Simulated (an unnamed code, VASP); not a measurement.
# Al2O3 (amorphous Al2O3 at 2.87 g/cm^3): VASP beside the unnamed code, part 2 of 3

Aim: how closely do two programs agree when they are given the same cell, functional and k mesh? Of the first pair: The cell is taken from a series of runs on this material, whose earlier steps may have relaxed, scaled, displaced or heated it; both programs get it as it stands.

VASP 6.6.1 and the unnamed code.

So far. Step 3 (VASP: single point, PBE, pair 1): The run ends at a pressure of -0.85 GPa, with forces up to 1.4 eV/Å.

**5. The unnamed code: relaxation, PBE**

Level of this step: the unnamed code beside VASP: Kohn-Sham DFT, plane waves, PBE (unnamed code).

The two programs are compared at the cell with which this relaxation starts, whose forces are those of its first step.

The structure compared here is the start of the unnamed-code relaxation; VASP solves that cell, so the two are compared at the walk's first step.

The input, input.yaml:

```yaml
crystal:
  lattice:
    - [10.2057, 0.0, 0.0]
    - [0.0, 10.2057, 0.0]
    - [0.0, 0.0, 10.2057]
  atoms:
    - { symbol: Al, position: [0.78834, 0.44451, 0.43145] }
    - { symbol: Al, position: [0.45475, 0.74905, 0.55505] }
    - { symbol: Al, position: [0.1418, 0.77217, 0.05076] }
    - { symbol: Al, position: [0.89806, 0.95559, 0.95615] }
    - { symbol: Al, position: [0.68428, 0.14518, 0.47996] }
    - { symbol: Al, position: [0.66699, 0.89485, 0.38179] }
    - { symbol: Al, position: [0.98958, 0.80398, 0.72195] }
    - { symbol: Al, position: [0.37431, 0.02807, 0.4502] }
    - { symbol: Al, position: [0.7323, 0.67286, 0.61689] }
    - { symbol: Al, position: [0.08269, 0.30588, 0.09292] }
    - { symbol: Al, position: [0.19046, 0.37034, 0.66922] }
    - { symbol: Al, position: [0.50802, 0.31132, 0.13849] }
    - { symbol: Al, position: [0.16413, 0.05394, 0.21407] }
    - { symbol: Al, position: [0.97781, 0.50698, 0.84073] }
    - { symbol: Al, position: [0.19032, 0.78023, 0.45388] }
    - { symbol: Al, position: [0.84907, 0.19529, 0.25183] }
    - { symbol: Al, position: [0.81049, 0.45058, 0.08879] }
    - { symbol: Al, position: [0.42886, 0.4218, 0.85984] }
    - { symbol: Al, position: [0.38407, 0.86302, 0.8671] }
    - { symbol: Al, position: [0.49065, 0.13082, 0.71119] }
    - { symbol: Al, position: [0.61024, 0.01477, 0.1111] }
    - { symbol: Al, position: [0.67882, 0.88128, 0.83662] }
    - { symbol: Al, position: [0.9878, 0.23155, 0.8339] }
    - { symbol: Al, position: [0.84663, 0.7309, 0.14449] }
    - { symbol: Al, position: [0.54235, 0.7468, 0.11775] }
    - { symbol: Al, position: [0.5011, 0.52938, 0.34248] }
    - { symbol: Al, position: [0.23981, 0.66552, 0.7626] }
    - { symbol: Al, position: [0.34167, 0.15751, 0.97472] }
    - { symbol: Al, position: [0.93306, 0.94727, 0.366] }
    - { symbol: Al, position: [0.64977, 0.58331, 0.90622] }
    - { symbol: Al, position: [0.27248, 0.3086, 0.35244] }
    - { symbol: Al, position: [0.06277, 0.53584, 0.26309] }
    - { symbol: Al, position: [0.21027, 0.05594, 0.72603] }
    - { symbol: Al, position: [0.7056, 0.35835, 0.70772] }
    - { symbol: Al, position: [0.34553, 0.55618, 0.07871] }
    - { symbol: Al, position: [0.02894, 0.58319, 0.54283] }
    - { symbol: O, position: [0.44842, 0.62428, 0.2018] }
    - { symbol: O, position: [0.66941, 0.51905, 0.34263] }
    - { symbol: O, position: [0.54575, 0.04775, 0.43652] }
    - { symbol: O, position: [0.47126, 0.59135, 0.95427] }
    - { symbol: O, position: [0.0424, 0.46417, 0.6763] }
    - { symbol: O, position: [0.6962, 0.68332, 0.06538] }
    - { symbol: O, position: [0.90252, 0.70428, 0.59856] }
    - { symbol: O, position: [0.19245, 0.90239, 0.15238] }
    - { symbol: O, position: [0.49596, 0.85541, 0.99194] }
    - { symbol: O, position: [0.84695, 0.28724, 0.76458] }
    - { symbol: O, position: [0.27532, 0.12358, 0.33821] }
    - { symbol: O, position: [0.19904, 0.17528, 0.08082] }
    - { symbol: O, position: [0.85546, 0.88667, 0.7989] }
    - { symbol: O, position: [0.58382, 0.87514, 0.23033] }
    - { symbol: O, position: [0.72835, 0.95751, 0.99424] }
    - { symbol: O, position: [0.13143, 0.64636, 0.36883] }
    - { symbol: O, position: [0.07659, 0.89964, 0.42796] }
    - { symbol: O, position: [0.83451, 0.82606, 0.28732] }
    - { symbol: O, position: [0.56813, 0.98929, 0.76699] }
    - { symbol: O, position: [0.34791, 0.07907, 0.61606] }
    - { symbol: O, position: [0.18557, 0.60783, 0.10488] }
    - { symbol: O, position: [0.94904, 0.49196, 0.41906] }
    - { symbol: O, position: [0.30902, 0.02182, 0.87038] }
    - { symbol: O, position: [0.14922, 0.37874, 0.242] }
    - { symbol: O, position: [0.61817, 0.22298, 0.62428] }
    - { symbol: O, position: [0.13634, 0.21328, 0.74017] }
    - { symbol: O, position: [0.74056, 0.49375, 0.59672] }
    - { symbol: O, position: [0.28872, 0.48784, 0.77312] }
    - { symbol: O, position: [0.37604, 0.38565, 0.03515] }
    - { symbol: O, position: [0.3473, 0.85553, 0.46095] }
    - { symbol: O, position: [0.48301, 0.14395, 0.0796] }
    - { symbol: O, position: [0.79303, 0.00959, 0.45108] }
    - { symbol: O, position: [0.63068, 0.78179, 0.51695] }
    - { symbol: O, position: [0.67219, 0.70832, 0.78124] }
    - { symbol: O, position: [0.9688, 0.10255, 0.93819] }
    - { symbol: O, position: [0.96447, 0.82189, 0.04823] }
    - { symbol: O, position: [0.16492, 0.68712, 0.60667] }
    - { symbol: O, position: [0.41586, 0.24368, 0.82645] }
    - { symbol: O, position: [0.44528, 0.59857, 0.48376] }
    - { symbol: O, position: [0.2394, 0.34956, 0.51126] }
    - { symbol: O, position: [0.779, 0.2717, 0.40198] }
    - { symbol: O, position: [0.10649, 0.92736, 0.71649] }
    - { symbol: O, position: [0.39319, 0.76886, 0.71458] }
    - { symbol: O, position: [0.43355, 0.36457, 0.29197] }
    - { symbol: O, position: [0.71487, 0.11002, 0.20706] }
    - { symbol: O, position: [0.98955, 0.08446, 0.26209] }
    - { symbol: O, position: [0.65103, 0.3883, 0.09619] }
    - { symbol: O, position: [0.25043, 0.761, 0.9136] }
    - { symbol: O, position: [0.91772, 0.57435, 0.16698] }
    - { symbol: O, position: [0.03482, 0.6659, 0.82633] }
    - { symbol: O, position: [0.82272, 0.51242, 0.92097] }
    - { symbol: O, position: [0.59405, 0.43675, 0.81016] }
    - { symbol: O, position: [0.91064, 0.3155, 0.14726] }
    - { symbol: O, position: [0.04988, 0.37331, 0.93534] }
kpoints:
  mp_grid: { grid: [1, 1, 1] }
hamiltonian:
  xc: pbe
scf:
  occupations: { method: fermi_dirac, width: 0.025 }
output:
  forces: true
relax:
  f_tol: 0.04
  max_steps: 250
```

On the command line:

```console
dft run input.yaml --threads 4 --pin off --max-ram 8192MiB --backend cpu --events-out ev --progress --plain --runs-dir out
```

Numbers of over 12 decimals in the logs are rounded to 6 here.

Log:

```text
[...]
Crystal: 90 atoms, lattice volume = 1062.988 Å³
Basis set: ecut = 420 eV, 20719 PW (Γ), exchange–correlation on 144×144×144 points (8 copies of the dense FFT grid, shifted against one another)
Bands: 306, of which v1, the nominal top of the filled ones, is band 216 counted from 1 (215 counted from 0)
Symmetry: 1 space group operations
[...]
k-points: 1
[...]
SCF iter   1: F=—  HF=-50113.208500 eV  |F-HF|=—  |Δ(HF+E_count)|=         —  Δρ=2.12e-3  dr2=6.20e-2  ethr=1.77e-3  ⟨swp⟩=6.0  Hψ=1372  notcnv=0  defer=37
[...]
- { symbol: O, position: [0.674009, 0.515519, 0.329107] }
    - { symbol: O, position: [0.550812, 0.034726, 0.438395] }
    - { symbol: O, position: [0.468137, 0.586972, 0.950201] }
    - { symbol: O, position: [0.037412, 0.468748, 0.671803] }
    - { symbol: O, position: [0.700387, 0.681615, 0.064102] }
    - { symbol: O, position: [0.900701, 0.706943, 0.599382] }
    - { symbol: O, position: [0.208952, 0.897339, 0.160334] }
[...]
- { symbol: O, position: [0.824134, 0.512814, 0.917312] }
    - { symbol: O, position: [0.593504, 0.437211, 0.804436] }
    - { symbol: O, position: [0.906180, 0.315648, 0.144336] }
    - { symbol: O, position: [0.051488, 0.372281, 0.931302] }
```

It took 36 s on 4 threads of Arm Neoverse V1, shared host; peak memory 1.2 GiB.

**6. VASP: single point, PBE, start cell, pair 2**

The same cell, functional, mesh and smearing now go to VASP, with its own data sets.

The input, INCAR:

```
SYSTEM = Al2O3
PREC = Accurate
ENCUT = 520
EDIFF = 1E-06
NELM = 120
ISMEAR = -1
SIGMA = 0.025
LREAL = Auto
ALGO = Normal
GGA = PE
NBANDS = 280
LORBIT = 11
LWAVE = .FALSE.
LCHARG = .FALSE.
ISIF = 2
LASPH = .TRUE.
GGA_COMPAT = .FALSE.
EFERMI = MIDGAP
NCORE = 2
```

The input, POSCAR:

```
Al2O3
1.0
   10.2057000000      0.0000000000      0.0000000000
    0.0000000000     10.2057000000      0.0000000000
    0.0000000000      0.0000000000     10.2057000000
Al O
36 54
Direct
    0.7883437687      0.4445065013      0.4314451728
    0.4547458773      0.7490520004      0.5550525687
    0.1418031100      0.7721665344      0.0507559501
    0.8980569682      0.9555934429      0.9561519543
    0.6842842725      0.1451835739      0.4799572788
    0.6669900154      0.8948528763      0.3817866486
    0.9895842519      0.8039820884      0.7219494988
    0.3743104344      0.0280725477      0.4501993984
    0.7322966578      0.6728592845      0.6168905612
    0.0826890855      0.3058780877      0.0929186631
    0.1904621927      0.3703420637      0.6692240611
    0.5080200280      0.3113162252      0.1384912353
    0.1641337684      0.0539404450      0.2140666490
    0.9778065199      0.5069813928      0.8407262608
    0.1903152160      0.7802306554      0.4538836141
    0.8490745368      0.1952928266      0.2518298598
    0.8104882566      0.4505815378      0.0887935173
    0.4288583831      0.4218035020      0.8598430289
    0.3840696865      0.8630177254      0.8671036774
    0.4906473833      0.1308190521      0.7111908051
    0.6102374163      0.0147662581      0.1111045788
    0.6788167397      0.8812820287      0.8366207120
    0.9878009348      0.2315470766      0.8338967440
    0.8466347237      0.7308954800      0.1444878842
    0.5423537827      0.7467983578      0.1177479252
    0.5011023252      0.5293806402      0.3424752834
    0.2398071666      0.6655202485      0.7626032511
    0.3416718109      0.1575100189      0.9747200094
    0.9330570172      0.9472745623      0.3660013522
    0.6497741458      0.5833112868      0.9062190737
    0.2724751854      0.3086020557      0.3524403030
    0.0627688449      0.5358378161      0.2630882742
    0.2102746504      0.0559393280      0.7260256523
    0.7055958925      0.3583487659      0.7077221553
    0.3455323986      0.5561793899      0.0787109164
    0.0289446094      0.5831937055      0.5428339065
    0.4484160812      0.6242785894      0.2017989947
    0.6694102315      0.5190530782      0.3426320586
    0.5457538434      0.0477478272      0.4365207678
    0.4712562588      0.5913460125      0.9542706527
    0.0423978757      0.4641719823      0.6762985391
    0.6961991828      0.6833240248      0.0653752315
    0.9025152611      0.7042829007      0.5985576688
    0.1924512772      0.9023878813      0.1523756332
    0.4959581410      0.8554141313      0.9919358790
    0.8469482740      0.2872414435      0.7645825372
    0.2753167348      0.1235780005      0.3382129594
    0.1990358329      0.1752843999      0.0808175823
    0.8554631235      0.8866711740      0.7988966950
    0.5838208060      0.8751384030      0.2303320693
    0.7283478840      0.9575139383      0.9942385138
    0.1314265557      0.6463642866      0.3688331031
    0.0765944521      0.8996443164      0.4279569260
    0.8345140461      0.8260579872      0.2873198311
    0.5681334940      0.9892902986      0.7669929549
    0.3479134209      0.0790734589      0.6160576932
    0.1855727682      0.6078269986      0.1048825656
    0.9490382825      0.4919603751      0.4190599371
    0.3090233889      0.0218211392      0.8703763583
    0.1492205336      0.3787393319      0.2420020185
    0.6181741576      0.2229832349      0.6242785894
    0.1363355772      0.2132827734      0.7401746083
    0.7405567477      0.4937534907      0.5967155609
    0.2887210088      0.4878352293      0.7731169836
    0.3760447593      0.3856472363      0.0351470257
    0.3472961188      0.8555317127      0.4609482936
    0.4830143939      0.1439489697      0.0796025750
    0.7930274259      0.0095926786      0.4510812585
    0.6306769746      0.7817886083      0.5169464123
    0.6721929902      0.7083198605      0.7812398954
    0.9688017480      0.1025505355      0.9381914028
    0.9644708349      0.8218936477      0.0482279510
    0.1649176441      0.6871160234      0.6066707820
    0.4158558453      0.2436775527      0.8264499250
    0.4452805785      0.5985674672      0.4837590758
    0.2393956319      0.3495595599      0.5112633136
    0.7789960512      0.2717011082      0.4019812458
    0.1064895108      0.9273641201      0.7164917644
    0.3931920397      0.7688644581      0.7145810674
    0.4335518387      0.3645707791      0.2919740929
    0.7148652224      0.1100169513      0.2070607602
    0.9895450582      0.0844626042      0.2620888327
    0.6510283469      0.3883026152      0.0961913441
    0.2504286820      0.7609963060      0.9135973035
    0.9177224492      0.5743457088      0.1669753177
    0.0348236770      0.6659023879      0.8263323437
    0.8227167171      0.5124195303      0.9209657348
    0.5940503836      0.4367461321      0.8101551094
    0.9106381728      0.3155001617      0.1472608444
    0.0498838884      0.3733109929      0.9353400551
```

The input, KPOINTS:

```
Automatic mesh
0
Gamma
1 1 1
0 0 0
```

Potentials, in the order of the species: Al and O (PBE family, release 64).

On the command line:

```console
mpirun -np 8 vasp_gam
```

Log:

```text
[... set-up lines as in an earlier step ...]
 entering main loop
       N       E                     dE             d eps       ncg     rms          rms(c)
DAV:   1     0.366990917601E+04    0.36699E+04   -0.24943E+05   560   0.150E+03
DAV:   2    -0.423378540366E+03   -0.40933E+04   -0.39395E+04   704   0.359E+02
DAV:   3    -0.752765356293E+03   -0.32939E+03   -0.32712E+03   664   0.107E+02
DAV:   4    -0.758916325754E+03   -0.61510E+01   -0.61271E+01   656   0.161E+01
[...]
DAV:  16    -0.660038561889E+03    0.41820E-05   -0.69775E-05   680   0.298E-02    0.121E-02
DAV:  17    -0.660038562072E+03   -0.18241E-06   -0.38365E-05   664   0.152E-02    0.893E-03
DAV:  18    -0.660038561624E+03    0.44751E-06   -0.47534E-06   592   0.511E-03
   1 F= -.66003856E+03 E0= -.66003856E+03  d E =0.000000E+00
```

Hardware: 8 MPI ranks of Intel Xeon Platinum 8488C (Sapphire Rapids), shared host.

From OUTCAR (step 6):

```text
  FREE ENERGIE OF THE ION-ELECTRON SYSTEM (eV)
  ---------------------------------------------------
  free  energy   TOTEN  =      -660.0385616240 eV

  energy  without entropy=     -660.0385616240  energy(sigma->0) =     -660.03856162

[... 1 part as in an earlier step ...]

[... 1 further part left out ...]
[key lines of the parts left out:]
E-fermi :   5.0620
```

The run ends at a pressure of -0.85 GPa, with forces up to 1.4 eV/Å.

**7. Comparison**

Forces on 10 of the 90 atoms, those with the largest forces and the largest differences (eV/Å; atoms numbered as in POSCAR):

```csv
atom,"unnamed code x, y, z","VASP x, y, z"
Al1,"-0.689, -0.025, 0.250","-0.674, -0.052, 0.261"
Al13,"-0.496, -0.103, 0.099","-0.499, -0.075, 0.113"
Al26,"0.320, -0.129, 0.062","0.300, -0.138, 0.038"
Al35,"0.896, 0.006, -0.418","0.880, 0.003, -0.418"
O45,"0.864, 0.626, 0.614","0.880, 0.627, 0.624"
O54,"-0.787, 0.138, 0.689","-0.790, 0.141, 0.687"
O57,"-1.233, -0.040, 0.555","-1.249, -0.037, 0.559"
O58,"0.959, -0.123, -0.944","0.972, -0.123, -0.958"
O71,"0.758, 0.629, 0.548","0.770, 0.632, 0.557"
O86,"1.113, 0.704, 0.347","1.125, 0.722, 0.338"
```

The forces differ by 9.4 meV/Å r.m.s., which is 2.7 % of the r.m.s. force of 0.348 eV/Å (both taken over all components).

**8. VASP: single point, PBE, pair 3**

With cell and atoms fixed, the geometry can't cause a difference; cores, projectors, grids and the points listed under the comparison can.

Changes to INCAR since step 6:

```diff
@@ -2,3 +2,3 @@
 PREC = Accurate
-ENCUT = 520
+ENCUT = 600
 EDIFF = 1E-06
```

The input, POSCAR:

```
Al2O3
1.0
   10.2057000000      0.0000000000      0.0000000000
    0.0000000000     10.2057000000      0.0000000000
    0.0000000000      0.0000000000     10.2057000000
Al O
36 54
Direct
    0.7891100000      0.4434900000      0.4288100000
    0.4530600000      0.7394200000      0.5515600000
    0.1511800000      0.7762200000      0.0552700000
    0.9026300000      0.9628800000      0.9580700000
    0.6848200000      0.1407600000      0.4807300000
    0.6687800000      0.8913000000      0.3848900000
    0.9881000000      0.8024300000      0.7255300000
    0.3772500000      0.0265900000      0.4515800000
    0.7300300000      0.6695000000      0.6217100000
    0.0763000000      0.2946400000      0.0894100000
    0.1878000000      0.3753000000      0.6628100000
    0.5135700000      0.3097400000      0.1350700000
    0.1619300000      0.0446700000      0.2268000000
    0.9822400000      0.5100100000      0.8391900000
    0.1870700000      0.7886100000      0.4540600000
    0.8430600000      0.1969400000      0.2530100000
    0.8104400000      0.4542200000      0.0876000000
    0.4274500000      0.4238200000      0.8590700000
    0.3971000000      0.8694400000      0.8570100000
    0.4876500000      0.1269800000      0.7163600000
    0.6077600000      0.0175300000      0.1156900000
    0.6743400000      0.8769600000      0.8543500000
    0.9868900000      0.2317500000      0.8300500000
    0.8501300000      0.7347700000      0.1454300000
    0.5455200000      0.7450900000      0.1191300000
    0.5040700000      0.5245400000      0.3423100000
    0.2365000000      0.6683400000      0.7664800000
    0.3385800000      0.1626900000      0.9761700000
    0.9328600000      0.9498600000      0.3665300000
    0.6489200000      0.5748700000      0.9092000000
    0.2725000000      0.3071800000      0.3478700000
    0.0650600000      0.5362900000      0.2609200000
    0.2064200000      0.0576800000      0.7242300000
    0.7049200000      0.3542400000      0.7030500000
    0.3458800000      0.5538400000      0.0781100000
    0.0289600000      0.5884500000      0.5337800000
    0.4482400000      0.6249300000      0.2031200000
    0.6740100000      0.5155200000      0.3291100000
    0.5508100000      0.0347300000      0.4383900000
    0.4681400000      0.5869700000      0.9502000000
    0.0374100000      0.4687500000      0.6718000000
    0.7003900000      0.6816200000      0.0641000000
    0.9007000000      0.7069400000      0.5993800000
    0.2089500000      0.8973400000      0.1603300000
    0.5161600000      0.8555700000      0.9855400000
    0.8460900000      0.2806300000      0.7551000000
    0.2787600000      0.1250200000      0.3408300000
    0.1980200000      0.1677000000      0.0887800000
    0.8528500000      0.8853600000      0.8074900000
    0.5800700000      0.8781000000      0.2294800000
    0.7330600000      0.9695000000      0.0009900000
    0.1195600000      0.6511600000      0.3773900000
    0.0927200000      0.9243200000      0.4131600000
    0.8279200000      0.8262900000      0.2943000000
    0.5516900000      0.9753100000      0.7728100000
    0.3470600000      0.0816700000      0.6151200000
    0.1818900000      0.6086200000      0.1148600000
    0.9533200000      0.4872500000      0.4094500000
    0.3049400000      0.0236600000      0.8695000000
    0.1475700000      0.3769000000      0.2358000000
    0.6150500000      0.2168900000      0.6258600000
    0.1348600000      0.2178100000      0.7324500000
    0.7384500000      0.4916800000      0.5926900000
    0.2852700000      0.4879200000      0.7689300000
    0.3721400000      0.3780600000      0.0333800000
    0.3505800000      0.8524000000      0.4564900000
    0.4814900000      0.1414700000      0.0792800000
    0.7946700000      0.0036700000      0.4611700000
    0.6281500000      0.7745200000      0.5178000000
    0.6695000000      0.7056800000      0.7847800000
    0.9805400000      0.1118500000      0.9496800000
    0.9721300000      0.8269000000      0.0531600000
    0.1573400000      0.6995200000      0.6071200000
    0.4143400000      0.2443600000      0.8285600000
    0.4378600000      0.5857300000      0.4849000000
    0.2395800000      0.3563200000      0.5046500000
    0.7861400000      0.2673700000      0.4102600000
    0.0956000000      0.9338700000      0.7093300000
    0.3890300000      0.7606000000      0.7134600000
    0.4364300000      0.3615200000      0.2905300000
    0.6943400000      0.1259600000      0.2186100000
    0.9815000000      0.0855500000      0.2586200000
    0.6478800000      0.3991700000      0.0798900000
    0.2627200000      0.7646400000      0.9189200000
    0.9191600000      0.5754200000      0.1639300000
    0.0519900000      0.6699000000      0.8333900000
    0.8241300000      0.5128100000      0.9173100000
    0.5935000000      0.4372100000      0.8044400000
    0.9061800000      0.3156500000      0.1443400000
    0.0514900000      0.3722800000      0.9313000000
```

KPOINTS is that of step 6.

On the command line:

```console
mpirun -np 8 vasp_gam
```

Log:

```text
[... set-up lines as in an earlier step ...]
 entering main loop
       N       E                     dE             d eps       ncg     rms          rms(c)
DAV:   1     0.394226202012E+04    0.39423E+04   -0.27109E+05   568   0.169E+03
DAV:   2    -0.394975385145E+03   -0.43372E+04   -0.41785E+04   696   0.373E+02
DAV:   3    -0.750848464168E+03   -0.35587E+03   -0.35333E+03   664   0.112E+02
DAV:   4    -0.757692057164E+03   -0.68436E+01   -0.68184E+01   648   0.171E+01
[...]
DAV:  16    -0.661548937569E+03    0.74083E-05   -0.60539E-05   648   0.254E-02    0.135E-02
DAV:  17    -0.661548937139E+03    0.42975E-06   -0.41789E-05   656   0.164E-02    0.611E-03
DAV:  18    -0.661548937248E+03   -0.10935E-06   -0.44698E-06   616   0.542E-03
   1 F= -.66154894E+03 E0= -.66154894E+03  d E =0.000000E+00
```

OUTCAR, selected parts (step 8):

```text
  FREE ENERGIE OF THE ION-ELECTRON SYSTEM (eV)
  ---------------------------------------------------
  free  energy   TOTEN  =      -661.5489372485 eV

  energy  without entropy=     -661.5489372485  energy(sigma->0) =     -661.54893725

[... 1 part as in an earlier step ...]

[... 1 further part left out ...]
[key lines of the parts left out:]
E-fermi :   4.9561
```

The run ends at a pressure of -3.59 GPa, with forces up to 0.051 eV/Å.

(Continued in part 3 of 3.)

[Lines on the potential files, build, host, timing and source positions are cut from VASP's logs without a mark.]

[Logs are printed without paths, hosts, clocks, repeated set-up lines and the standing remarks that a program may print on its own settings, such as how far it seeks lower states.]

[Hosts, paths, dates, database ids (printed as entryN), source tags and the programs' standing remarks are cut or masked in the printed files.]

[VASP runs that did not converge can be left out without a line of their own.]
